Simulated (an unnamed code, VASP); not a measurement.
**Cross-check of Cu3W10 (Cu(111) on W(110), film 0.0 A thick) between VASP and the unnamed code**

Wanted: the spread between two codes on one cell, functional and k mesh. The cell is taken from a series of runs on this material, whose earlier steps may have relaxed, scaled, displaced or heated it; both programs get it as it stands.

Program: the unnamed code. Level of theory: plane waves, with VASP 6.6.1 beside it; PBE. Results are calculated unless marked as measured.

### Step 1. Starting point

The cell holds 26 atoms: 20 W and 6 Cu. Cell: a = 5.282 Å, b = 6.942 Å, c = 22.956 Å, α = 90.0°, β = 90.0°, γ = 102.0°. It derives from W. As first built, before any earlier steps moved the atoms or strained the cell (in the runner's words): Cu(111) slab, 1 repeats (0.0 A between outer planes), strained in the plane by up to 3.3 % to a cell of 36 A^2 of W(110) (4 repeats);, lowest layers held; starting gap 2.2 A. Of 4 lateral registries the lowest after a short relaxation was kept. Relaxed with the MACE-MP-0b2 potential. Lattice constants are starting values near those of PBE. Vacuum lies along c.

### Step 2. The unnamed code: single point, PBE, pair 1

The unnamed code runs on its default PAW (the set named soft_2) files.

With cell and atoms fixed, the geometry can't cause a difference; cores, projectors, grids and the points listed under the comparison can.

input.yaml

```yaml
crystal:
  lattice:
    - [5.28172, 0.0, 0.0]
    - [-1.44047, 6.79044, 0.0]
    - [0.0, 0.0, 22.95641]
  atoms:
    - { symbol: W, position: [0.80566, 0.5982, 0.30447] }
    - { symbol: W, position: [0.49663, 0.50255, 0.40103] }
    - { symbol: W, position: [0.79676, 0.59887, 0.49979] }
    - { symbol: W, position: [0.49712, 0.50299, 0.59659] }
    - { symbol: W, position: [0.59847, 0.19887, 0.30591] }
    - { symbol: W, position: [0.2957, 0.09949, 0.40227] }
    - { symbol: W, position: [0.59526, 0.19911, 0.50058] }
    - { symbol: W, position: [0.2972, 0.09927, 0.60276] }
    - { symbol: W, position: [0.40286, 0.79799, 0.30482] }
    - { symbol: W, position: [0.09624, 0.69921, 0.40349] }
    - { symbol: W, position: [0.39748, 0.80064, 0.501] }
    - { symbol: W, position: [0.0954, 0.69517, 0.59686] }
    - { symbol: W, position: [0.19596, 0.40069, 0.30637] }
    - { symbol: W, position: [0.90266, 0.29943, 0.40226] }
    - { symbol: W, position: [0.1981, 0.39848, 0.5007] }
    - { symbol: W, position: [0.89232, 0.2994, 0.59543] }
    - { symbol: W, position: [0.00095, 0.00182, 0.30519] }
    - { symbol: W, position: [0.69775, 0.89663, 0.40273] }
    - { symbol: W, position: [0.99964, 0.00017, 0.50107] }
    - { symbol: W, position: [0.70199, 0.90017, 0.59555] }
    - { symbol: Cu, position: [0.42736, 0.77834, 0.8388] }
    - { symbol: Cu, position: [0.30005, 0.10375, 0.86597] }
    - { symbol: Cu, position: [0.66872, 0.42961, 0.84876] }
    - { symbol: Cu, position: [0.93351, 0.78277, 0.84898] }
    - { symbol: Cu, position: [0.79636, 0.10329, 0.84689] }
    - { symbol: Cu, position: [0.16921, 0.4238, 0.8388] }
kpoints:
  mp_grid: { grid: [4, 3, 1] }
hamiltonian:
  xc: pbe
scf:
  occupations: { method: fermi_dirac, width: 0.1 }
output:
  forces: true
  eigenvalues: true
```

The run is started by

```bash
$ dft run input.yaml --threads 4 --pin off --max-ram 8192MiB --backend cpu --events-out ev --progress --plain --runs-dir out
```

Numbers of over 12 decimals in the logs are rounded to 6 here.

Log:

```text
Engine: dft, aarch64-unknown-linux-gnu
Pseudopotentials: kind: paw
Pseudopotential: W, paw, valence charge 14, recommended cutoff 420 eV (normal), W.paw
Pseudopotential: Cu, paw, valence charge 19, recommended cutoff 420 eV (normal), Cu.paw
Functional definition: PBE
  parameter kappa = 0.804
  parameter beta = 0.066725
  exchange = pbe_x(kappa = kappa, mu = beta*pi^2/3)
  correlation = pbe_c(beta = beta)
Crystal: 26 atoms, lattice volume = 823.336 Å³
Basis set: ecut = 420 eV, 16059 PW (Γ), exchange–correlation on 72×96×320 points (8 copies of the dense FFT grid, shifted against one another)
Bands: 237, of which v1, the nominal top of the filled ones, is band 197 counted from 1 (196 counted from 0)
Symmetry: 1 space group operations
Space group: P1 (ITA 1), of the structure as read, at distance tolerance 9.4e-5 Å
k-points: 7 of 12 (time reversal used)
Non-local potential: W, projectors of the file, l = 0: 3, l = 1: 2, l = 2: 2, l = 3: 1
Non-local potential: Cu, projectors of the file, l = 0: 3, l = 1: 2, l = 2: 3, l = 3: 1
PAW form: soft (Blöchl's): semilocal exchange-correlation on the pseudo side does not see the compensation charge
PAW one-centre angular grid: W, 590 points (default); XC on 64 Gauss nodes
PAW one-centre angular grid: Cu, 590 points (default); XC on 64 Gauss nodes
Initial density: superposition of atomic densities (neutral atoms: chi_scale 0, normalization atom), corrected by the library's trained network
Initial wavefunctions: pseudopotential atomic-orbital guess
Functional: x = pbe(κ = 0.804, μ = 0.219515), c = pbe(β = 0.066725)
SCF iter   1: F=—  HF=-247427.650969 eV  |F-HF|=—  |Δ(HF+E_count)|=         —  Δρ=9.79e-3  dr2=7.31e0  ethr=1.77e-3  ⟨swp⟩=7.1  Hψ=6668  notcnv=0
preconditioner: auto → LDOS  [metal: Δε(μ)=0.036 eV  Ē_g=4.295 eV  σ=0.100 eV  W_gap=0.09  n_scr=176 (ndim 8)  ℏωp=17.6 eV  f_vac=0.404  D(μ)=18.10/eV (n_scr^D=110)  β→1.0]
SCF iter   2: F=—  HF=-247427.328333 eV  |F-HF|=—  |Δ(HF+E_count)|=   3.23e-1  Δρ=4.18e-3  dr2=6.48e-1  ethr=1.77e-3  ⟨swp⟩=2.0  Hψ=2117  notcnv=0
SCF iter   3: F=—  HF=-247427.293071 eV  |F-HF|=—  |Δ(HF+E_count)|=   3.53e-2  Δρ=2.98e-3  dr2=5.29e-2  ethr=1.65e-4  ⟨swp⟩=3.0  Hψ=2740  notcnv=0
SCF iter   4: F=—  HF=-247427.288305 eV  |F-HF|=—  |Δ(HF+E_count)|=   4.77e-3  Δρ=2.24e-3  dr2=2.68e-2  ethr=1.34e-5  ⟨swp⟩=3.0  Hψ=3449  notcnv=0
SCF iter   5: F=—  HF=-247427.285032 eV  |F-HF|=—  |Δ(HF+E_count)|=   3.27e-3  Δρ=8.24e-4  dr2=3.82e-3  ethr=6.79e-6  ⟨swp⟩=2.1  Hψ=2073  notcnv=0
SCF iter   6: F=—  HF=-247427.284593 eV  |F-HF|=—  |Δ(HF+E_count)|=   4.39e-4  Δρ=2.80e-4  dr2=4.71e-4  ethr=9.70e-7  ⟨swp⟩=2.4  Hψ=2409  notcnv=0
SCF iter   7: F=—  HF=-247427.284536 eV  |F-HF|=—  |Δ(HF+E_count)|=   5.67e-5  Δρ=1.01e-4  dr2=5.88e-5  ethr=1.19e-7  ⟨swp⟩=3.0  Hψ=2733  notcnv=0
SCF iter   8: F=—  HF=-247427.284452 eV  |F-HF|=—  |Δ(HF+E_count)|=   8.41e-5  Δρ=1.36e-5  dr2=1.41e-6  ethr=1.49e-8  ⟨swp⟩=3.0  Hψ=3339  notcnv=0
SCF iter   9: F=—  HF=-247427.284453 eV  |F-HF|=—  |Δ(HF+E_count)|=   7.38e-7  Δρ=2.19e-5  dr2=4.90e-6  ethr=3.57e-10  ⟨swp⟩=3.0  Hψ=3651  notcnv=0
SCF iter  10: F=—  HF=-247427.284453 eV  |F-HF|=—  |Δ(HF+E_count)|=   1.14e-7  Δρ=1.25e-5  dr2=1.92e-6  ethr=3.57e-10  ⟨swp⟩=2.0  Hψ=2250  notcnv=0
SCF iter  11: F=—  HF=-247427.284453 eV  |F-HF|=—  |Δ(HF+E_count)|=   5.30e-9  Δρ=2.57e-6  dr2=2.03e-7  ethr=3.57e-10  ⟨swp⟩=2.0  Hψ=2164  notcnv=0
SCF iter  12: F=-247427.284453 eV  HF=-247427.284453 eV  |F-HF|=3.37e-8  |Δ(HF+E_count)|=   4.13e-9  Δρ=7.24e-7  dr2=3.10e-9  ethr=2.54e-11  ⟨swp⟩=9.3  Hψ=6054  notcnv=0
SCF 1 converged in 12 iterations: F = -247427.284453 eV  dr2 = 3.10e-9
  greatest PAW one-centre occupation: 1.000 electrons in one spin orbital (limit 2), on the Cu atom at site 20 (counted from 0), in its partial waves of l = 0
SCF converged after 12 iterations
Free energy (F): -247427.284453 eV
Harris-Foulkes:  -247427.284453 eV  (|F-HF|=3.37e-8)
Internal energy: -247426.731313 eV  (E = F + TS)
E sigma→0 (E₀):  -247427.007883 eV
Entropy (-TS):   -0.553140 eV (-21.275 meV/atom)
Fermi energy:    7.632252 eV
--- Per-component energies (eV) ---
  E_band       = -8825.026644
  E_kinetic    = 10736.357716
  E_local      = -214500.979088  (includes V_loc(G=0)·N_el)
  E_nonlocal   = 2394.934523
  E_hartree    = 101613.310285
  E_xc         = -5831.767576
  E_vxc        = -5409.315275  (∫ρ·V_xc dr)
  E_paw        = -181260.075927  (= ΣΔE_a)
  E_vpaw       = -5272.629839  (= ΣTr[D̂ρ^β])
  E_aug_tail   = 0.000465  (compensation charges beyond the density's cutoff)
  E_ewald      = 39421.488289
  E_smearing   = -0.553140  (= −TS)
  E_closure    = -0.000000  (closes the sum)
  Σ components = -247427.284453   (vs F -247427.284453, Δ=0.00e0)
--- Forces (eV/Å), atoms counted from 1 ---
  atom   1  W     -0.38720299     0.19577914     0.66829038
  atom   2  W      0.31275598    -0.34096661     0.00803563
[...]
k-point 1: bands = [... 193 lower, 7.2006, 7.2934, 7.4009, 7.4703, 7.7293, 7.8099, 7.8792, 7.9125, ... 36 higher]
  k-point 2: bands = [... 193 lower, 7.1890, 7.2844, 7.3089, 7.5485, 7.5639, 7.6599, 7.7332, 7.8991, ... 36 higher]
  k-point 6: bands = [... 193 lower, 7.5066, 7.5730, 7.6777, 7.8182, 7.9819, 8.0753, 8.1714, 8.3504, ... 36 higher]
```

Elapsed: 53 s, on 4 threads of Arm Neoverse V2, shared host; peak memory 3.8 GiB.

Reading the cycles: dr2 is the Hartree energy of the density residual (eV), the measure of convergence; HF is the Harris–Foulkes estimate of the energy, which meets the free energy F at convergence.

(Continued in part 2 of 3.)

[Lines on the potential files, build, host, timing and source positions are cut from VASP's logs without a mark.]

[Logs are printed without paths, hosts, clocks, repeated set-up lines and the standing remarks that a program may print on its own settings, such as how far it seeks lower states.]

[Hosts, paths, dates, database ids (printed as entryN), source tags and the programs' standing remarks are cut or masked in the printed files.]

[VASP runs that did not converge can be left out without a line of their own.]
